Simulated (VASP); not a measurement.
These are PBE GGA, VASP's PBE PAW potentials (set 64) (plane waves; VASP) values and carry that method's errors.

Input for VASP

File POSCAR:
```
AlN
1
    0.0000000000     2.2101770000     2.1426640000
    2.1927880000     0.0000000000     2.1426640000
    2.1927880000     2.2101770000     0.0000000000
Al N
1 1
Direct
  0.0000000000   0.0000000000   0.0000000000
  0.2420420000   0.2579580000   0.2579580000
```

### INCAR
```
ALGO = Normal
EDIFF = 1E-6
ENCUT = 520
GGA = PE
ISIF = 2
ISMEAR = 0
LASPH = .TRUE.
LCHARG = .FALSE.
LREAL = .FALSE.
LWAVE = .FALSE.
NELM = 100
PREC = Accurate
SIGMA = 0.05
SYSTEM = AlN
```

KPOINTS:
```
Regular mesh
0
gamma
 9 9 9
0 0 0
```

POTCAR, in this order: Al N (PBE.64 set). Program: vasp_std.

Output

### OUTCAR
```
 ion  position               nearest neighbor table
   1  0.000  0.000  0.000-   2 1.87   2 1.87   2 1.91   2 1.91
   2  0.242  0.258  0.258-   1 1.87   1 1.87   1 1.91   1 1.91
  LATTYP: Found a face centered orthorhombic cell.
 ALAT       =     4.2853280000
 B/A-ratio  =     1.0233933085
 C/A-ratio  =     1.0315089067
 Subroutine PRICEL returns:
 Original cell was already a primitive cell.
 Subroutine GETGRP returns: Found  2 space group operations
The static configuration has the point symmetry C_2 .
The dynamic configuration has the point symmetry C_2 .
 Subroutine INISYM returns: Found  2 space group operations
 Subroutine IBZKPT returns following result:
 Found    205 irreducible k-points:

 Following reciprocal coordinates:
            Coordinates               Weight
  0.000000  0.000000  0.000000      1.000000
  0.111111  0.000000  0.000000      4.000000
  0.000000  0.111111 -0.000000      4.000000
  0.222222  0.000000  0.000000      4.000000
  0.000000  0.222222  0.000000      4.000000
  0.333333  0.000000  0.000000      4.000000
  0.000000  0.333333  0.000000      4.000000
  0.444444  0.000000  0.000000      4.000000
  0.000000  0.444444  0.000000      4.000000
  0.111111  0.111111  0.000000      2.000000
  0.222222  0.111111  0.000000      4.000000
  0.111111  0.222222  0.000000      4.000000
  0.333333  0.111111  0.000000      4.000000
  0.111111  0.333333 -0.000000      4.000000
  0.444444  0.111111  0.000000      4.000000
  0.111111  0.444444  0.000000      4.000000
 -0.444444  0.111111 -0.000000      4.000000
  0.111111 -0.444444  0.000000      4.000000
 -0.333333  0.111111  0.000000      4.000000
  0.111111 -0.333333 -0.000000      4.000000
 -0.222222  0.111111  0.000000      4.000000
  0.111111 -0.222222  0.000000      4.000000
...
```

File OSZICAR:
```
       N       E                     dE             d eps       ncg     rms          rms(c)
DAV:   1     0.106320786842E+02    0.10632E+02   -0.41047E+03  3448   0.832E+02
DAV:   2    -0.166685395611E+02   -0.27301E+02   -0.26420E+02  4256   0.144E+02
DAV:   3    -0.172131586788E+02   -0.54462E+00   -0.54462E+00  4016   0.261E+01
DAV:   4    -0.172147232802E+02   -0.15646E-02   -0.15646E-02  4784   0.130E+00
DAV:   5    -0.172147269366E+02   -0.36564E-05   -0.36564E-05  4064   0.481E-02    0.865E+00
DAV:   6    -0.148412563078E+02    0.23735E+01   -0.13520E+01  3480   0.238E+01    0.293E+00
DAV:   7    -0.148312352650E+02    0.10021E-01   -0.10976E-01  3424   0.342E+00    0.201E+00
DAV:   8    -0.148252823342E+02    0.59529E-02   -0.18514E-02  3760   0.188E+00    0.406E-01
DAV:   9    -0.148249827158E+02    0.29962E-03   -0.82606E-04  4848   0.232E-01    0.206E-01
DAV:  10    -0.148250870643E+02   -0.10435E-03   -0.25201E-04  3536   0.138E-01    0.272E-02
DAV:  11    -0.148250865003E+02    0.56400E-06   -0.65372E-06  4264   0.223E-02
   1 F= -.14825087E+02 E0= -.14825087E+02  d E =-.873970E-12
```

### OUTCAR
```
------------------------ aborting loop because EDIFF is reached ----------------------------------------
  FORCE on cell =-STRESS in cart. coord.  units (eV):
  Direction    XX          YY          ZZ          XY          YZ          ZX
  --------------------------------------------------------------------------------------
  Total        0.6113783      0.4848329      0.9826797      0.0000000     -0.3286833      0.0000000
  in kB       47.1642413     37.4020028     75.8079605      0.0000000    -25.3559820      0.0000000
  external PRESSURE =      53.4580682 kB  Pullay stress =       0.0000000 kB
  volume of cell :       20.77
      direct lattice vectors                 reciprocal lattice vectors
     0.000000000  2.210177000  2.142664000    -0.228020219  0.226226225  0.233354366
     2.192788000  0.000000000  2.142664000     0.228020219 -0.226226225  0.233354366
     2.192788000  2.210177000  0.000000000     0.228020219  0.226226225 -0.233354366
  FREE ENERGIE OF THE ION-ELECTRON SYSTEM (eV)
  ---------------------------------------------------
  free  energy   TOTEN  =       -14.8250865003 eV

  energy  without entropy=      -14.8250865003  energy(sigma->0) =      -14.82508650
```
(Selected blocks of OUTCAR.)

The compound is AlN in the zinc blende structure, a metastable form; wurtzite is the usual one. The cell was not relaxed at this level, atoms are displaced from their ideal sites.
